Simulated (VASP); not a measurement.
Input and output of a VASP r²SCAN single-point calculation on LaAs (strained zincblende)

INCAR

```
LASPH = .TRUE.
LREAL = .FALSE.
LWAVE = .FALSE.
SIGMA = 0.01
ISIF = 2
ISMEAR = 0
NSW = 0
ENCUT = 520
NELM = 120
ALGO = Normal
EDIFF = 1E-7
METAGGA = R2SCAN
IBRION = -1
PREC = Accurate
LCHARG = .FALSE.
NBANDS = 15
```

KPOINTS

```
KPOINTS created by Atomic Simulation Environment
0
Gamma
6 6 6
0 0 0
```

KPOINTS_OPT

```
special points
7
Reciprocal
0.0000000000 0.0000000000 0.0000000000 1
-0.5000000000 -0.5000000000 0.0000000000 1
-0.3750000000 -0.3750000000 0.2500000000 1
-0.3750000000 0.0000000000 0.3750000000 1
0.0000000000 0.0000000000 0.5000000000 1
-0.5000000000 -0.2500000000 0.2500000000 1
-0.5000000000 0.2500000000 -0.2500000000 1
```

POSCAR

```
La As
 1.0000000000000000
     0.0000000000000000    3.4001315603000002    3.4001315603000002
     3.2641262978999999    0.0000000000000000    3.4001315603000002
     3.2641262978999999    3.4001315603000002    0.0000000000000000
 La  As
   1   1
Cartesian
  0.0000000000000000  0.0000000000000000  0.0000000000000000
  1.6320631489499999  1.7000657801500001  1.7000657801500001
```

VASP ran with the recommended PBE PAW datasets (16 valence electrons in the cell).

Command

```
mpirun -np 1 vasp_std
```

OSZICAR

```
N       E                     dE             d eps       ncg     rms          rms(c)
DAV:   1     0.107562900561E+03    0.10756E+03   -0.56595E+03   900   0.125E+03
DAV:   2    -0.348493745271E+02   -0.14241E+03   -0.13232E+03  1154   0.199E+02
DAV:   3    -0.508888196185E+02   -0.16039E+02   -0.15818E+02  1275   0.107E+02
DAV:   4    -0.517192721193E+02   -0.83045E+00   -0.82744E+00  1755   0.191E+01
DAV:   5    -0.517457249308E+02   -0.26453E-01   -0.26437E-01  1158   0.320E+00    0.438E+00
DAV:   6    -0.470654462353E+02    0.46803E+01   -0.19911E+00  1351   0.827E+00    0.262E+00
DAV:   7    -0.470994891817E+02   -0.34043E-01   -0.14990E+00  1560   0.614E+00    0.128E+00
DAV:   8    -0.470965481424E+02    0.29410E-02   -0.23442E-01  1568   0.330E+00    0.709E-01
DAV:   9    -0.471036459522E+02   -0.70978E-02   -0.41609E-02  1716   0.142E+00    0.293E-01
DAV:  10    -0.471019160838E+02    0.17299E-02   -0.51677E-03  1611   0.732E-01    0.161E-01
DAV:  11    -0.471017993957E+02    0.11669E-03   -0.43164E-03  1720   0.545E-01    0.495E-02
DAV:  12    -0.471018011272E+02   -0.17316E-05   -0.43951E-04  1661   0.216E-01    0.166E-02
DAV:  13    -0.471017990008E+02    0.21264E-05   -0.63555E-05  1573   0.617E-02    0.686E-03
DAV:  14    -0.471018006083E+02   -0.16074E-05   -0.96733E-06  1460   0.212E-02    0.980E-04
DAV:  15    -0.471018010891E+02   -0.48078E-06   -0.70931E-07  1503   0.793E-03    0.128E-03
DAV:  16    -0.471018008870E+02    0.20208E-06   -0.27914E-07  1266   0.339E-03    0.536E-04
DAV:  17    -0.471018008438E+02    0.43177E-07   -0.49190E-08   996   0.245E-03
   1 F= -.47101801E+02 E0= -.47101801E+02  d E =-.576643E-39
       N       E                     dE             ncg
DAV:   1     0.882922416732E+03   -0.26815E+04      210
DAV:   2    -0.103535480615E+03   -0.98646E+03      289
DAV:   3    -0.197363923581E+03   -0.93828E+02      293
DAV:   4    -0.201816907751E+03   -0.44530E+01      390
DAV:   5    -0.201930492047E+03   -0.11358E+00      276
DAV:   6    -0.201940441087E+03   -0.99490E-02      390
DAV:   7    -0.201940743481E+03   -0.30239E-03      261
DAV:   8    -0.201940785832E+03   -0.42350E-04      404
DAV:   9    -0.201940786915E+03   -0.10831E-05      282
DAV:  10    -0.201940786999E+03   -0.84170E-07      308
```

From OUTCAR

```
k-points           NKPTS =     30   k-points in BZ     NKDIM =     30   number of bands    NBANDS=     15

   NELECT =      16.0000    total number of electrons

   dimension x,y,z NGX =    36 NGY =   36 NGZ =   36
   dimension x,y,z NGXF=    72 NGYF=   72 NGZF=   72

  energy-cutoff  :      520.00
  volume of cell :       75.47
      direct lattice vectors                 reciprocal lattice vectors
     0.000000000  3.400131560  3.400131560    -0.153180347  0.147053133  0.147053133
     3.264126298  0.000000000  3.400131560     0.153180347 -0.147053133  0.147053133
     3.264126298  3.400131560  0.000000000     0.153180347  0.147053133 -0.147053133

 k-points in reciprocal lattice and weights: KPOINTS created by Atomic Simulation Env
   0.00000000  0.00000000  0.00000000       0.005
   0.16666667  0.00000000  0.00000000       0.037
   0.33333333  0.00000000  0.00000000       0.037
   0.50000000  0.00000000  0.00000000       0.019
   0.16666667  0.16666667  0.00000000       0.019
   0.33333333  0.16666667  0.00000000       0.074
   0.50000000  0.16666667  0.00000000       0.074
  -0.33333333  0.16666667  0.00000000       0.074
   ...

 E-fermi :   3.5120

 k-point     1 :       0.0000    0.0000    0.0000
  band No.  band energies     occupation
      1     -29.6663      2.00000
      2     -12.9029      2.00000
      3     -12.9012      2.00000
      4     -12.9012      2.00000
      5      -6.0624      2.00000
      6       2.0697      2.00000
      7       2.0697      2.00000
      8       2.1179      2.00000
      9       5.3714      0.00000
     10       6.5473      0.00000
     11       6.5857      0.00000
     12       6.5857      0.00000
     13       6.6236      0.00000
     14       6.7954      0.00000
     15       6.7962      0.00000

 k-point     2 :       0.1667    0.0000    0.0000
  band No.  band energies     occupation
      1     -29.6623      2.00000
      2     -12.9882      2.00000
      3     -12.9121      2.00000
      4     -12.9104      2.00000
      5      -5.9095      2.00000
      6       1.9276      2.00000
      7       2.1793      2.00000
      8       2.2306      2.00000
      9       5.8314      0.00000
     10       6.2892      0.00000
     11       6.4341      0.00000
     12       6.5810      0.00000
     13       6.7070      0.00000
     14       6.7341      0.00000
     15       6.7998      0.00000

 k-point     3 :       0.3333    0.0000    0.0000
  band No.  band energies     occupation
      1     -29.6545      2.00000
      2     -13.1514      2.00000
      3     -12.9338      2.00000
      4     -12.9267      2.00000
      5      -5.6286      2.00000
      6       1.9625      2.00000
      7       2.3687      2.00000
      8       2.4626      2.00000
      9       6.1617      0.00000
     10       6.2940      0.00000
     11       6.3648      0.00000
     12       6.5458      0.00000
     13       6.7305      0.00000
     14       6.7361      0.00000
     15       6.8033      0.00000

 k-point     4 :       0.5000    0.0000    0.0000
  band No.  band energies     occupation
      1     -29.6506      2.00000
      2     -13.2288      2.00000
      3     -12.9446      2.00000
      4     -12.9348      2.00000
      5      -5.5016      2.00000
      6       2.1624      2.00000
      7       2.4431      2.00000
      8       2.5584      2.00000
      9       6.1548      0.00000
     10       6.4249      0.00000
     11       6.4307      0.00000
     12       6.4533      0.00000
     13       6.7387      0.00000
     14       6.7434      0.00000
     15       6.8050      0.00000

 k-point     5 :       0.1667    0.1667    0.0000
  band No.  band energies     occupation
      1     -29.6612      2.00000
      2     -12.9953      2.00000
      3     -12.9282      2.00000
      4     -12.9203      2.00000
      5      -5.8561      2.00000
      6       1.7507      2.00000
      7       2.2845      2.00000
      8       2.3930      2.00000
      9       5.7868      0.00000
     10       6.0052      0.00000
     11       6.6169      0.00000
     12       6.6276      0.00000
     13       6.6565      0.00000
     14       6.7785      0.00000
     15       6.8110      0.00000

 k-point     6 :       0.3333    0.1667    0.0000
  band No.  band energies     occupation
      1     -29.6548      2.00000
      2     -13.1175      2.00000
      3     -12.9517      2.00000
      4     -12.9421      2.00000
      5      -5.6155      2.00000
      6       1.7121      2.00000
      7       2.4900      2.00000
      8       2.6387      2.00000
      9       5.6217      0.00000
     10       6.2846      0.00000
     11       6.5249      0.00000
     12       6.6261      0.00000
     13       6.6936      0.00000
     14       6.7638      0.00000
     15       6.8183      0.00000

 k-point     7 :       0.5000    0.1667    0.0000
  band No.  band energies     occupation
      1     -29.6494      2.00000
      2     -13.2101      2.00000
      3     -12.9817      2.00000
      4     -12.9501      2.00000
      5      -5.4413      2.00000
      6       2.0497      2.00000
      7       2.5173      2.00000
      8       2.7300      2.00000
      9       5.7698      0.00000
     10       6.3441      0.00000
     11       6.4711      0.00000
     12       6.5538      0.00000
     13       6.7162      0.00000
     14       6.7524      0.00000
     15       6.8248      0.00000

 k-point     8 :      -0.3333    0.1667    0.0000
  band No.  band energies     occupation
      1     -29.6506      2.00000
      2     -13.1875      2.00000
      3     -12.9870      2.00000
      4     -12.9371      2.00000
      5      -5.4870      2.00000
      6       2.1177      2.00000
      7       2.3792      2.00000
      8       2.6152      2.00000
      9       6.0183      0.00000
     10       6.2057      0.00000
     11       6.4760      0.00000
     12       6.5586      0.00000
     13       6.7231      0.00000
     14       6.7405      0.00000
     15       6.8282      0.00000

 k-point     9 :      -0.1667    0.1667   -0.0000
  band No.  band energies     occupation
      1     -29.6570      2.00000
      2     -13.0785      2.00000
      3     -12.9520      2.00000
      4     -12.9174      2.00000
      5      -5.7152      2.00000
      6       1.8454      2.00000
      7       2.3175      2.00000
      8       2.4195      2.00000
      9       6.0868      0.00000
     10       6.1344      0.00000
     11       6.3991      0.00000
     12       6.6408      0.00000
     13       6.6764      0.00000
     14       6.7520      0.00000
     15       6.8168      0.00000

 k-point    10 :       0.3333    0.3333    0.0000
  band No.  band energies     occupation
      1     -29.6511      2.00000
      2     -13.1700      2.00000
      3     -12.9766      2.00000
      4     -12.9601      2.00000
      5      -5.4697      2.00000
      6       1.4400      2.00000
      7       2.8717      2.00000
      8       3.0275      2.00000
      9       5.1144      0.00000
     10       6.3992      0.00000
     11       6.5683      0.00000
     12       6.6606      0.00000
     13       6.6779      0.00000
     14       6.7988      0.00000
     15       6.8400      0.00000

 k-point    11 :       0.5000    0.3333    0.0000
  band No.  band energies     occupation
      1     -29.6472      2.00000
      2     -13.2204      2.00000
      3     -13.0084      2.00000
      4     -12.9749      2.00000
      5      -5.3361      2.00000
      6       1.5928      2.00000
      7       3.0300      2.00000
      8       3.1588      2.00000
      9       5.1448      0.00000
     10       6.3351      0.00000
     11       6.5235      0.00000
     12       6.6359      0.00000
     13       6.6705      0.00000
     14       6.7844      0.00000
     15       6.8442      0.00000

 k-point    12 :      -0.3333    0.3333   -0.0000
  band No.  band energies     occupation
      1     -29.6469      2.00000
      2     -13.2050      2.00000
      3     -13.0416      2.00000
      4     -12.9612      2.00000
      5      -5.3406      2.00000
      6       2.0213      2.00000
      7       2.6819      2.00000
      8       2.9406      2.00000
      9       5.2484      0.00000
     10       6.3394      0.00000
     11       6.4690      0.00000
     12       6.6162      0.00000
     13       6.7055      0.00000
     14       6.7550      0.00000
     15       6.8578      0.00000

 k-point    13 :       0.5000    0.5000    0.0000
  band No.  band energies     occupation
      1     -29.6460      2.00000
      2     -13.2516      2.00000
      3     -13.0004      2.00000
      4     -12.9799      2.00000
      5      -5.2914      2.00000
      6       1.3795      2.00000
      7       3.3263      2.00000
      8       3.3987      2.00000
      9       5.0684      0.00000
     10       6.3258      0.00000
     11       6.5572      0.00000
     12       6.6326      0.00000
     13       6.6351      0.00000
     14       6.8073      0.00000
     15       6.8334      0.00000

 ...

  Total        0.8393720      0.8822412      0.8822412      0.0000000      0.0000000     -0.0000000
  in kB       17.8187263     18.7287822     18.7287822      0.0000000      0.0000000     -0.0000000
  external PRESSURE =      18.4254302 kB  Pullay stress =       0.0000000 kB

 POSITION                                       TOTAL-FORCE (eV/Angst)
 -----------------------------------------------------------------------------------
      0.00000      0.00000      0.00000         0.000000     -0.000000     -0.000000
      1.63206      1.70007      1.70007         0.000000      0.000000      0.000000
 -----------------------------------------------------------------------------------
    total drift:                                0.000000      0.000000      0.000000

  FREE ENERGIE OF THE ION-ELECTRON SYSTEM (eV)
  ---------------------------------------------------
  free  energy   TOTEN  =       -47.1018008438 eV

  energy  without entropy=      -47.1018008438  energy(sigma->0) =      -47.10180084
```

| Property | Result |
| --- | --- |
| gap between bands v and c | 1.55 eV |
| least direct gap | 1.55 eV |
| pressure | 1.8 GPa |

Band v is the last that the valence electrons fill when counted band by band, and c is the next.

The run took about 2.3 min on one core of a shared host (Intel Xeon Platinum 8488C) and held 0.23 GiB at most.
